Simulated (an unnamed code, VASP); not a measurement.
**Cross-check of Ti between VASP and the unnamed code**

One calculation is typed for both programs; each brings its own data sets. How far apart do they land? The cell is taken from a series of runs on this material, whose earlier steps may have relaxed, scaled, displaced or heated it; both programs get it as it stands.

Method: plane waves, with VASP 6.6.1 beside it; PBEsol, in the unnamed code.

## (1) The structure

It takes space group I4/mmm (No. 139, tetragonal). Conventional cell: a = 4.538 Å, b = 4.538 Å, c = 6.417 Å, α = 90.00°, β = 90.00°, γ = 90.00°. Ti has 8 Ti at 2.73 to 2.83 Å nearest. Nearest to Ti lie 9 Ti at 2.73 to 3.05 Å.

## (2) the unnamed code: single point, PBEsol, pair 1

The unnamed code runs on its PAW soft_1 files.

With cell and atoms fixed, the geometry can't cause a difference; cores, projectors, grids and the points listed under the comparison can.

Input file input.yaml:

```yaml
crystal:
  lattice:
    - [0.0, 3.208603651, 3.208603651]
    - [3.208603651, 0.0, 3.208603651]
    - [3.208603651, 3.208603651, 0.0]
  atoms:
    - { symbol: Ti, position: [0.0, 0.0, 0.0] }
    - { symbol: Ti, position: [0.2375335179, 0.2624664821, 0.2624664821] }
    - { symbol: Ti, position: [0.5, 0.5, 0.5] }
    - { symbol: Ti, position: [0.7624664821, 0.7375335179, 0.7375335179] }
kpoints:
  mp_grid: { grid: [12, 12, 12] }
hamiltonian:
  xc: pbesol
  pseudopotentials: { kind: paw, paw: { folder: soft_1 }, xc_functional: pbe }
scf:
  occupations: { method: methfessel_paxton, width: 0.2 }
output:
  forces: true
  stress: true
  eigenvalues: true
```

Command:

```sh
$ dft run input.yaml --threads 4 --pin off --max-ram 16384MiB --backend cpu --events-out ev --progress --plain --runs-dir out
```

Numbers of over 12 decimals in the logs are rounded to 6 here.

Log:

```text
Engine: dft, aarch64-unknown-linux-gnu
Pseudopotentials: kind: paw
Pseudopotential: Ti, paw, valence charge 12, recommended cutoff 420 eV (normal), soft_1/Ti.paw
Functional definition: PBEsol
  exchange = pbesol_x
  correlation = pbesol_c
Crystal: 4 atoms, lattice volume = 66.066 Å³
Basis set: ecut = 420 eV, 1243 PW (Γ), exchange–correlation on 64×64×64 points (8 copies of the dense FFT grid, shifted against one another)
Bands: 29, of which v1, the nominal top of the filled ones, is band 24 counted from 1 (23 counted from 0)
Symmetry: 16 space group operations
Space group: I4/mmm (ITA 139), of the structure as read, at distance tolerance 4.0e-5 Å
k-points: 163 of 1728
Non-local potential: Ti, projectors of the file, l = 0: 3, l = 1: 2, l = 2: 3, l = 3: 1
PAW form: soft (Blöchl's): semilocal exchange-correlation on the pseudo side does not see the compensation charge
PAW frozen core: Ti, regenerated for the run's functional, and the local potential with it (the file was generated under x = pbe(κ = 0.804, μ = 0.219515), c = pbe(β = 0.066725))
PAW one-centre angular grid: Ti, 590 points (default); XC on 64 Gauss nodes
Initial density: superposition of atomic densities (chi_scale 0.1, normalization cell)
Initial wavefunctions: pseudopotential atomic-orbital guess
Functional: x = pbesol(κ = 0.804, μ = 0.123457), c = pbesol(β = 0.046)
SCF iter   1: F=—  HF=-9896.027955 eV  |F-HF|=—  |Δ(HF+E_count)|=         —  Δρ=5.95e-2  dr2=2.52e0  ethr=3.10e-3  ⟨swp⟩=3.9  Hψ=15429  notcnv=0
preconditioner: auto → Kerker (q_TF=auto, 2.587 Å⁻¹)  [metal: Δε(μ)=0.001 eV  Ē_g=2.595 eV  σ=0.200 eV  W_gap=0.00  n_scr=14 (ndim 8)  ℏωp=18.3 eV  f_vac=0.000  D(μ)=7.44/eV (n_scr^D=112)]
SCF iter   2: F=—  HF=-9895.369498 eV  |F-HF|=—  |Δ(HF+E_count)|=   6.58e-1  S|Δr|=    0.00e0  Δρ=2.69e-2  dr2=5.67e-1  ethr=3.10e-3  ⟨swp⟩=2.1  Hψ=8026  notcnv=0
SCF iter   3: F=—  HF=-9895.195119 eV  |F-HF|=—  |Δ(HF+E_count)|=   1.74e-1  S|Δr|=    0.00e0  Δρ=4.25e-3  dr2=8.43e-3  ethr=1.18e-3  ⟨swp⟩=2.2  Hψ=7096  notcnv=0
SCF iter   4: F=—  HF=-9895.195387 eV  |F-HF|=—  |Δ(HF+E_count)|=   2.68e-4  S|Δr|=    0.00e0  Δρ=6.45e-4  dr2=2.31e-4  ethr=1.76e-5  ⟨swp⟩=2.1  Hψ=6570  notcnv=0
SCF iter   5: F=—  HF=-9895.195383 eV  |F-HF|=—  |Δ(HF+E_count)|=   3.45e-6  S|Δr|=    0.00e0  Δρ=2.76e-4  dr2=5.66e-5  ethr=4.81e-7  ⟨swp⟩=2.7  Hψ=8463  notcnv=0
SCF iter   6: F=—  HF=-9895.195377 eV  |F-HF|=—  |Δ(HF+E_count)|=   6.54e-6  S|Δr|=    0.00e0  Δρ=5.25e-5  dr2=1.86e-6  ethr=1.18e-7  ⟨swp⟩=2.0  Hψ=5884  notcnv=0
SCF iter   7: F=—  HF=-9895.195377 eV  |F-HF|=—  |Δ(HF+E_count)|=   9.24e-8  S|Δr|=    0.00e0  Δρ=1.62e-5  dr2=1.30e-7  ethr=3.88e-9  ⟨swp⟩=2.0  Hψ=5864  notcnv=0
SCF iter   8: F=-9895.195377 eV  HF=-9895.195377 eV  |F-HF|=2.71e-9  |Δ(HF+E_count)|=   3.60e-8  S|Δr|=    0.00e0  Δρ=2.87e-6  dr2=4.52e-9  ethr=2.08e-10  ⟨swp⟩=5.0  Hψ=15834  notcnv=0
SCF 1 converged in 8 iterations: F = -9895.195377 eV  dr2 = 4.52e-9
  greatest PAW one-centre occupation: 0.999 electrons in one spin orbital (limit 2), on the Ti atom at site 2 (counted from 0), in its partial waves of l = 0
SCF converged after 8 iterations
Stability not checked: this state was not tested for a lower state beside it, because cold or Methfessel-Paxton smearing, or corrected tetrahedra, fill the levels in a way that the test cannot read (fill_not_monotonic; see scf.lower_state_search)
Free energy (F): -9895.195377 eV
Harris-Foulkes:  -9895.195377 eV  (|F-HF|=2.71e-9)
Internal energy: -9895.196701 eV  (E = F + TS)
E sigma→0 (E₀):  -9895.195708 eV
Entropy (-TS):   0.001325 eV (0.331 meV/atom)
Fermi energy:    13.696908 eV
--- Per-component energies (eV) ---
  E_band       = -591.607860
  E_kinetic    = 1130.046538
  E_local      = -3391.725439  (includes V_loc(G=0)·N_el)
  E_nonlocal   = 249.192760
  E_hartree    = 1349.546130
  E_xc         = -461.979048
  E_vxc        = -581.269392  (∫ρ·V_xc dr)
  E_paw        = -4070.526834  (= ΣΔE_a)
  E_vpaw       = -696.947766  (= ΣTr[D̂ρ^β])
  E_aug_tail   = -0.000311  (compensation charges beyond the density's cutoff)
  E_ewald      = -4700.308035
  E_core_change = 0.557538  (= ΣΔE_core)
  E_smearing   = 0.001325  (= −TS)
  E_closure    = 0.000000  (closes the sum)
  Σ components = -9895.195377   (vs F -9895.195377, Δ=0.00e0)
--- Forces (eV/Å), atoms counted from 1 ---
  atom   1  Ti     0.00000000    -0.00000000    -0.00000000
  atom   2  Ti     0.10355593    -0.00000000     0.00000000
  atom   3  Ti     0.00000000     0.00000000     0.00000000
  atom   4  Ti    -0.10355593     0.00000000     0.00000000
  max |Σ_I F_I| component: 5.52e-30 eV/Å
--- Stress (GPa, compression-positive) ---
        0.101999       0.000000       0.000000
        0.000000       0.249439      -0.000000
        0.000000       0.000000       0.249439
  P = ⅓ Tr σ = 0.2003 GPa (2.003 kbar)
--- Band table (eV; the first three rows and the last of 163) ---
  k-point 0: bands = [... 20 lower, 13.0566, 13.0686, 13.0686, 13.0719, 13.0838, 14.6951, 14.7444, 14.7444, ... 1 higher]
  k-point 1: bands = [... 20 lower, 13.0022, 13.0114, 13.1326, 13.1384, 13.1488, 14.6756, 14.7103, 14.8152, ... 1 higher]
  k-point 2: bands = [... 20 lower, 12.9765, 12.9815, 12.9928, 13.2013, 13.2103, 14.5745, 14.6023, 15.0591, ... 1 higher]
  k-point 162: bands = [... 20 lower, 13.5175, 13.5175, 13.6880, 13.7068, 13.7464, 13.9907, 14.0296, 14.0296, ... 1 higher]
```

The job ended after 4.8 s (4 threads of Arm Neoverse V1, shared host; peak memory 0.52 GiB).

Reading the cycles: dr2 is the Hartree energy of the density residual (eV), the measure of convergence; HF is the Harris–Foulkes estimate of the energy, which meets the free energy F at convergence.

The run ends at a pressure of 0.20 GPa, with forces up to 0.10 eV/Å.

## (3) VASP: single point, PBEsol, pair 1

The same cell, functional, mesh and smearing now go to VASP, with its own data sets.

Lines of VASP's logs that name or quote its potential files are left out.

Input file INCAR:

```
SYSTEM = Ti
PREC = Accurate
ENCUT = 500
EDIFF = 1E-06
NELM = 120
ISMEAR = 1
SIGMA = 0.2
LREAL = .FALSE.
ALGO = Normal
GGA = PS
NBANDS = 30
LASPH = .TRUE.
LORBIT = 11
LWAVE = .FALSE.
LCHARG = .FALSE.
ISIF = 2
GGA_COMPAT = .FALSE.
KPAR = 2
```

Input file POSCAR:

```
Ti
1.0
    0.0000000000      3.2086036510      3.2086036510
    3.2086036510      0.0000000000      3.2086036510
    3.2086036510      3.2086036510      0.0000000000
Ti
4
Direct
    0.0000000000      0.0000000000      0.0000000000
    0.2375335179      0.2624664821      0.2624664821
    0.5000000000      0.5000000000      0.5000000000
    0.7624664821      0.7375335179      0.7375335179
```

Input file KPOINTS:

```
Automatic mesh
0
Gamma
12 12 12
0 0 0
```

Potentials, in the order of the species: Ti_sv (PBE family, release 64).

Command:

```sh
$ mpirun -np 2 vasp_std
```

Log:

```text
[banner, memory and clock lines left out]
running    2 mpi-ranks, on    1 nodes
 distrk:  each k-point on    1 cores,    2 groups
 distr:  one band on    1 cores,    1 groups

 POSCAR found type information on POSCAR Ti
 POSCAR found :  1 types and       4 ions
|                                                                             |
|               ----> ADVICE to this user running VASP <----                  |
|                                                                             |
|     You enforced a specific xc type in the INCAR file but a different       |
|     [... a line on the potential file left out ...]
|     I HOPE YOU KNOW WHAT YOU ARE DOING!                                     |
|                                                                             |

 LDA part: xc-table for (Slater+PW92), standard interpolation
 POSCAR, INCAR and KPOINTS ok, starting setup
 FFT: planning ... GRIDC
 FFT: planning ... GRID_SOFT
 FFT: planning ... GRID
 WAVECAR not read
 entering main loop
       N       E                     dE             d eps       ncg     rms          rms(c)
DAV:   1     0.605765394362E+03    0.60577E+03   -0.23949E+04  9780   0.196E+03
DAV:   2     0.391407483007E+02   -0.56662E+03   -0.55511E+03  9822   0.578E+02
DAV:   3    -0.301855379442E+02   -0.69326E+02   -0.66260E+02 16766   0.173E+02
DAV:   4    -0.369356838772E+02   -0.67501E+01   -0.66619E+01 14720   0.498E+01
DAV:   5    -0.372392491467E+02   -0.30357E+00   -0.30320E+00 15326   0.924E+00    0.182E+01
DAV:   6    -0.328844816357E+02    0.43548E+01   -0.15789E+01 11924   0.361E+01    0.436E+00
DAV:   7    -0.329010536033E+02   -0.16572E-01   -0.16436E+00 13938   0.847E+00    0.287E+00
DAV:   8    -0.329652075251E+02   -0.64154E-01   -0.47518E-01 12936   0.867E+00    0.162E+00
DAV:   9    -0.329673626632E+02   -0.21551E-02   -0.37350E-01 12694   0.734E+00    0.946E-01
DAV:  10    -0.329510866815E+02    0.16276E-01   -0.84661E-02 12384   0.327E+00    0.105E-01
DAV:  11    -0.329519451646E+02   -0.85848E-03   -0.95617E-03 13230   0.808E-01    0.149E-01
DAV:  12    -0.329520889160E+02   -0.14375E-03   -0.11830E-03 13436   0.378E-01    0.280E-02
DAV:  13    -0.329520632728E+02    0.25643E-04   -0.12213E-04 12882   0.132E-01    0.655E-03
DAV:  14    -0.329520637053E+02   -0.43254E-06   -0.11996E-05 12930   0.291E-02    0.403E-03
DAV:  15    -0.329520644800E+02   -0.77471E-06   -0.14766E-06  7768   0.164E-02
   1 F= -.32952064E+02 E0= -.32952511E+02  d E =0.134030E-02
```

OUTCAR, selected parts (step 3):

```text
ion  position               nearest neighbor table
   1  0.000  0.000  0.000-   4 2.73   4 2.73   2 2.73   2 2.73   4 2.83   4 2.83   2 2.83   2 2.83

  LATTYP: Found a face centered cubic cell.
 ALAT       =     6.4172073020

 Subroutine GETGRP returns: Found 16 space group operations
 (whereof  8 operations were pure point group operations)

The static configuration has the point symmetry D_2h.
 The point group associated with its full space group is D_4h.

 Found    163 irreducible k-points:

   k-points           NKPTS =    163   k-points in BZ     NKDIM =    163   number of bands    NBANDS=     30

   dimension x,y,z NGX =    36 NGY =   36 NGZ =   36
   dimension x,y,z NGXF=    72 NGYF=   72 NGZF=   72

   ENCUT  =  500.0 eV  36.75 Ry    6.06 a.u.   8.27  8.27  8.27*2*pi/ulx,y,z

   NELECT =      48.0000    total number of electrons

 k-points in reciprocal lattice and weights: Automatic mesh
   0.00000000  0.00000000  0.00000000       0.001
   0.08333333  0.00000000  0.00000000       0.005
   0.16666667  0.00000000  0.00000000       0.005
   0.25000000  0.00000000  0.00000000       0.005
   0.33333333  0.00000000  0.00000000       0.005
   0.41666667  0.00000000  0.00000000       0.005
   0.50000000  0.00000000  0.00000000       0.002
   0.08333333  0.08333333  0.00000000       0.002
   0.00000000  0.08333333  0.08333333       0.001
[...]
-0.25000000  0.50000000  0.25000000       0.002
   0.50000000  0.25000000 -0.25000000       0.001

 average (electrostatic) potential at core
       1 -71.5670       2 -71.5406       3 -71.5670       4 -71.5406

 E-fermi :   8.4854

 k-point     1 :       0.0000    0.0000    0.0000
  band No.  band energies     occupation
    ...
     21       7.8481      2.00006
     22       7.8602      2.00009
     23       7.8602      2.00009
     24       7.8632      2.00010
     25       7.8754      2.00014
     26       9.4783     -0.00000
     27       9.5275     -0.00000
     28       9.5275     -0.00000
     29      11.3703     -0.00000
     30      11.4154     -0.00000

 k-point     2 :       0.0833    0.0000    0.0000
  band No.  band energies     occupation
    ...
     21       7.7934      2.00001
     22       7.8026      2.00002
     23       7.9243      2.00053
     24       7.9304      2.00062
     25       7.9407      2.00080
     26       9.4589     -0.00000
     27       9.4935     -0.00000
     28       9.5981     -0.00000
     29      11.3430     -0.00000
     30      11.3878     -0.00000

 k-point     3 :       0.1667    0.0000    0.0000
  band No.  band energies     occupation
    ...
     21       7.7665      2.00000
     22       7.7722      2.00001
     23       7.7833      2.00001
     24       7.9936      2.00278
     25       8.0025      2.00336
     26       9.3580     -0.00000
     27       9.3858     -0.00000
     28       9.8408     -0.00000
     29      11.2802     -0.00000
     30      11.3282     -0.00000

  Total       -0.0671841     -0.0034003     -0.0034003      0.0000000     -0.0000000      0.0000000
  in kB       -1.6292920     -0.0824621     -0.0824621      0.0000000     -0.0000000      0.0000000
  external PRESSURE =      -0.5980720 kB  Pullay stress =       0.0000000 kB

  energy-cutoff  :      500.00
  volume of cell :       66.07
      direct lattice vectors                 reciprocal lattice vectors
     0.000000000  3.208603651  3.208603651    -0.155831026  0.155831026  0.155831026
     3.208603651  0.000000000  3.208603651     0.155831026 -0.155831026  0.155831026
     3.208603651  3.208603651  0.000000000     0.155831026  0.155831026 -0.155831026

 POSITION                                       TOTAL-FORCE (eV/Angst)
 -----------------------------------------------------------------------------------
      0.00000      0.00000      0.00000         0.000000     -0.000000     -0.000000
      1.68430      1.60430      1.60430         0.102637     -0.000000     -0.000000
      3.20860      3.20860      3.20860         0.000000      0.000000      0.000000
      4.73291      4.81291      4.81291        -0.102637     -0.000000     -0.000000
 -----------------------------------------------------------------------------------
    total drift:                                0.000000      0.000000      0.000000

  FREE ENERGIE OF THE ION-ELECTRON SYSTEM (eV)
  ---------------------------------------------------
  free  energy   TOTEN  =       -32.9520644800 eV

  energy  without entropy=      -32.9534047847  energy(sigma->0) =      -32.95251125

 total charge
# of ion       s       p       d       tot
------------------------------------------
    1        2.255   6.119   1.956  10.330
    2        2.255   6.120   1.960  10.336
    3        2.255   6.119   1.956  10.330
    4        2.255   6.120   1.960  10.336
--------------------------------------------------
tot          9.020  24.479   7.832  41.331

[... 3 further parts left out ...]
```

The run ends at a pressure of -0.06 GPa, with forces up to 0.10 eV/Å.

## (4) Side by side

Known differences besides the potentials themselves: the cutoff is 420 eV in the unnamed code and 500 eV in VASP; the unnamed code makes its cores anew for this functional, VASP keeps those of its PBE data sets. Total energies have different zeros and are not compared.

Both answers:

| quantity | unnamed code | VASP | difference |
| --- | --- | --- | --- |
| pressure (GPa) | 0.20 | -0.06 | +0.26 |

Forces (eV/Å; atoms numbered as in POSCAR):

| atom | unnamed code x, y, z | VASP x, y, z |
| --- | --- | --- |
| Ti1 | 0.000, 0.000, 0.000 | 0.000, 0.000, 0.000 |
| Ti2 | 0.104, 0.000, 0.000 | 0.103, 0.000, 0.000 |
| Ti3 | 0.000, 0.000, 0.000 | 0.000, 0.000, 0.000 |
| Ti4 | -0.104, 0.000, 0.000 | -0.103, 0.000, 0.000 |

The forces differ by 0.4 meV/Å r.m.s., which is 0.9 % of the r.m.s. force of 0.042 eV/Å (both taken over all components).

## (5) the unnamed code: single point, PBEsol, pair 2

A single point takes one fixed geometry, so differences don't come from the geometry; what else differs is listed under the comparison.

The cell is taken from a series of runs on this material, whose earlier steps may have relaxed, scaled, displaced or heated it; both programs get it as it stands.

input.yaml, the sections that differ from step 2:

```yaml
crystal:
  lattice:
    - [0.0, 3.208603651, 3.208603651]
    - [3.208603651, 0.0, 3.208603651]
    - [3.208603651, 3.208603651, 0.0]
  atoms:
    - { symbol: Ti, position: [0.0, 0.0, 0.0] }
    - { symbol: Ti, position: [0.2281836563, 0.2718163437, 0.2718163437] }
    - { symbol: Ti, position: [0.5, 0.5, 0.5] }
    - { symbol: Ti, position: [0.7718163437, 0.7281836563, 0.7281836563] }
# kpoints, hamiltonian, scf, output: as in step 2
```

Command:

```sh
$ dft run input.yaml --threads 4 --pin off --max-ram 16384MiB --backend cpu --events-out ev --progress --plain --runs-dir out
```

Log:

```text
[...]
Crystal: 4 atoms, lattice volume = 66.066 Å³
Basis set: ecut = 420 eV, 1243 PW (Γ), exchange–correlation on 64×64×64 points (8 copies of the dense FFT grid, shifted against one another)
Bands: 29, of which v1, the nominal top of the filled ones, is band 24 counted from 1 (23 counted from 0)
Symmetry: 16 space group operations
[...]
k-points: 163 of 1728
[...]
k-point 0: bands = [... 20 lower, 13.0376, 13.0679, 13.0679, 13.0822, 13.1171, 14.6233, 14.7745, 14.7745, ... 1 higher]
  k-point 1: bands = [... 20 lower, 12.9910, 13.0163, 13.1290, 13.1361, 13.1617, 14.6215, 14.7404, 14.8352, ... 1 higher]
  k-point 2: bands = [... 20 lower, 12.9655, 12.9685, 13.0065, 13.1906, 13.2191, 14.5444, 14.6334, 15.0704, ... 1 higher]
  k-point 162: bands = [... 20 lower, 13.3275, 13.3275, 13.6469, 13.6778, 13.7198, 14.0721, 14.1755, 14.1755, ... 1 higher]
[key lines of the parts left out:]
SCF converged after 8 iterations
Free energy (F): -9895.202789 eV
Fermi energy:    13.683988 eV
P = ⅓ Tr σ = 0.5522 GPa (5.522 kbar)
```

Run time: 4.7 s. Hardware: 4 threads of Arm Neoverse V1, shared host; peak memory 0.52 GiB.

The run ends at a pressure of 0.55 GPa, with forces up to 0.023 eV/Å.

## (6) VASP: single point, PBEsol, pair 2

The same cell, functional, mesh and smearing now go to VASP, with its own data sets.

INCAR is that of step 3.

Input file POSCAR:

```
Ti
1.0
    0.0000000000      3.2086036510      3.2086036510
    3.2086036510      0.0000000000      3.2086036510
    3.2086036510      3.2086036510      0.0000000000
Ti
4
Direct
    0.0000000000      0.0000000000      0.0000000000
    0.2281836563      0.2718163437      0.2718163437
    0.5000000000      0.5000000000      0.5000000000
    0.7718163437      0.7281836563      0.7281836563
```

KPOINTS is that of step 3.

Command:

```sh
$ mpirun -np 2 vasp_std
```

Log:

```text
[banner, memory and clock lines left out]
running    2 mpi-ranks, on    1 nodes
[...]
[... a notice as in an earlier step ...]

 LDA part: xc-table for (Slater+PW92), standard interpolation
 POSCAR, INCAR and KPOINTS ok, starting setup
[...]
entering main loop
       N       E                     dE             d eps       ncg     rms          rms(c)
DAV:   1     0.605467755135E+03    0.60547E+03   -0.23961E+04  9780   0.196E+03
DAV:   2     0.391285983385E+02   -0.56634E+03   -0.55497E+03  9798   0.578E+02
DAV:   3    -0.301045182146E+02   -0.69233E+02   -0.66140E+02 16748   0.173E+02
DAV:   4    -0.368888066236E+02   -0.67843E+01   -0.67087E+01 14636   0.500E+01
[...]
DAV:  13    -0.329594672815E+02    0.31623E-04   -0.13711E-04 14726   0.945E-02    0.156E-02
DAV:  14    -0.329594635598E+02    0.37217E-05   -0.26450E-05 12992   0.660E-02    0.414E-03
DAV:  15    -0.329594637031E+02   -0.14325E-06   -0.18589E-06  7576   0.131E-02
   1 F= -.32959464E+02 E0= -.32960258E+02  d E =0.238426E-02
```

From OUTCAR (step 6):

```text
  Total        0.0429463      0.1611171      0.1611171      0.0000000     -0.0000000      0.0000000
  in kB        1.0414968      3.9072749      3.9072749      0.0000000     -0.0000000      0.0000000
  external PRESSURE =       2.9520155 kB  Pullay stress =       0.0000000 kB

 POSITION                                       TOTAL-FORCE (eV/Angst)
 -----------------------------------------------------------------------------------
      0.00000      0.00000      0.00000         0.000000      0.000000      0.000000
      1.74430      1.60430      1.60430        -0.021339      0.000000      0.000000
      3.20860      3.20860      3.20860         0.000000      0.000000      0.000000
      4.67291      4.81291      4.81291         0.021339      0.000000      0.000000
 -----------------------------------------------------------------------------------
    total drift:                               -0.000000     -0.000000      0.000000

  FREE ENERGIE OF THE ION-ELECTRON SYSTEM (eV)
  ---------------------------------------------------
  free  energy   TOTEN  =       -32.9594637031 eV

  energy  without entropy=      -32.9618479609  energy(sigma->0) =      -32.96025846

[... 2 parts as in an earlier step ...]

[... 1 further part left out ...]
[key lines of the parts left out:]
E-fermi :   8.4719
```

The run ends at a pressure of 0.30 GPa, with forces up to 0.021 eV/Å.

## (7) Side by side

The two programs side by side:

| quantity | unnamed code | VASP | difference |
| --- | --- | --- | --- |
| pressure (GPa) | 0.55 | 0.30 | +0.26 |

(Continued in part 2 of 2.)

[Lines on the potential files, build, host, timing and source positions are cut from VASP's logs without a mark.]

[Logs are printed without paths, hosts, clocks, repeated set-up lines and the standing remarks that a program may print on its own settings, such as how far it seeks lower states.]

[Hosts, paths, dates, database ids (printed as entryN), source tags and the programs' standing remarks are cut or masked in the printed files.]

[VASP runs that did not converge can be left out without a line of their own.]
